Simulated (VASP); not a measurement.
Computed with vdW-DF2, VASP's PBE PAW potentials (set 64) (plane waves; VASP 6.6.1).

The input files of a VASP run:

### KPOINTS
```
Automatic mesh
0
Gamma
6 6 4
0 0 0
```

**INCAR**
```
SYSTEM = ZrS2
PREC = Accurate; ENCUT = 520; LREAL = .False.
LASPH = .True.
EDIFF = 1E-6; NELM = 100; ALGO = Normal
LMAXMIX = 4
ISMEAR = 0; SIGMA = 0.05
GGA = ML; LUSE_VDW = .True.; AGGAC = 0.0
ZAB_VDW = -1.8867
IBRION = 2; NSW = 60; ISIF = 3
EDIFFG = -0.02
LWAVE = .False.; LCHARG = .False.
```

File POSCAR:
```
ZrS2
1
    1.8899575511    -3.2735025270     0.0000000000
    1.8899575511     3.2735025270    -0.0000000000
   -0.0000000000     0.0000000000     6.0286112911
Zr S
1 2
Direct
  0.0000000000   0.0000000000   0.0000000000
  0.3333330000   0.6666670000   0.2406077012
  0.6666670000   0.3333330000   0.7593922988
```

POTCAR, in this order: Zr_sv S (PBE.64 set). Program: vasp_std.

What VASP printed:

OSZICAR:
```
       N       E                     dE             d eps       ncg     rms          rms(c)
DAV:   1     0.189003782205E+03    0.18900E+03   -0.12067E+04   768   0.137E+03
DAV:   2    -0.723863451862E+01   -0.19624E+03   -0.19417E+03  1024   0.314E+02
DAV:   3    -0.176737427650E+02   -0.10435E+02   -0.10423E+02  1344   0.705E+01
DAV:   4    -0.179076818616E+02   -0.23394E+00   -0.23390E+00  1112   0.921E+00
DAV:   5    -0.179147954356E+02   -0.71136E-02   -0.71135E-02  1248   0.122E+00    0.138E+01
DAV:   6    -0.148746843752E+02    0.30401E+01   -0.14107E+01   920   0.190E+01    0.742E+00
DAV:   7    -0.148771680779E+02   -0.24837E-02   -0.66808E-01  1176   0.516E+00    0.420E+00
DAV:   8    -0.148920946963E+02   -0.14927E-01   -0.12515E-01  1008   0.256E+00    0.668E-01
DAV:   9    -0.148947636711E+02   -0.26690E-02   -0.16803E-02  1096   0.843E-01    0.537E-01
DAV:  10    -0.148953429202E+02   -0.57925E-03   -0.15064E-03  1136   0.310E-01    0.211E-01
DAV:  11    -0.148954577945E+02   -0.11487E-03   -0.33163E-04  1000   0.142E-01    0.726E-02
DAV:  12    -0.148954990478E+02   -0.41253E-04   -0.81190E-05  1072   0.825E-02    0.318E-02
DAV:  13    -0.148954999730E+02   -0.92520E-06   -0.27620E-06  1032   0.151E-02
   1 F= -.14895500E+02 E0= -.14895500E+02  d E =-.148955E+02
```

### OUTCAR
```
------------------------ aborting loop because EDIFF is reached ----------------------------------------
  FORCE on cell =-STRESS in cart. coord.  units (eV):
  Direction    XX          YY          ZZ          XY          YZ          ZX
  --------------------------------------------------------------------------------------
  Total       -0.0141102     -0.0141102      0.0174416      0.0000000      0.0000000     -0.0000000
  in kB       -0.3030624     -0.3030624      0.3746143      0.0000000      0.0000000     -0.0000000
  external PRESSURE =      -0.0771702 kB  Pullay stress =       0.0000000 kB
  volume of cell :       74.60
      direct lattice vectors                 reciprocal lattice vectors
     1.889957551 -3.273502527  0.000000000     0.264556206 -0.152741596  0.000000000
     1.889957551  3.273502527  0.000000000     0.264556206  0.152741596  0.000000000
     0.000000000  0.000000000  6.028611291     0.000000000  0.000000000  0.165875680
 POSITION                                       TOTAL-FORCE (eV/Angst)
 -----------------------------------------------------------------------------------
      0.00000      0.00000      0.00000         0.000000     -0.000000     -0.000000
      1.88996      1.09117      1.45053        -0.000000      0.000000      0.001557
      1.88996     -1.09117      4.57808         0.000000     -0.000000     -0.001557
 -----------------------------------------------------------------------------------
    total drift:                               -0.000000      0.000000      0.000000
  FREE ENERGIE OF THE ION-ELECTRON SYSTEM (eV)
  ---------------------------------------------------
  free  energy   TOTEN  =       -14.8954999730 eV

  energy  without entropy=      -14.8954999730  energy(sigma->0) =      -14.89549997

 reached required accuracy - stopping structural energy minimisation
```
(Selected blocks of OUTCAR.)

The compound is ZrS2 in the 1T layered structure. It was relaxed first, which changed the volume by +10 %. The start is the result of an earlier pass.
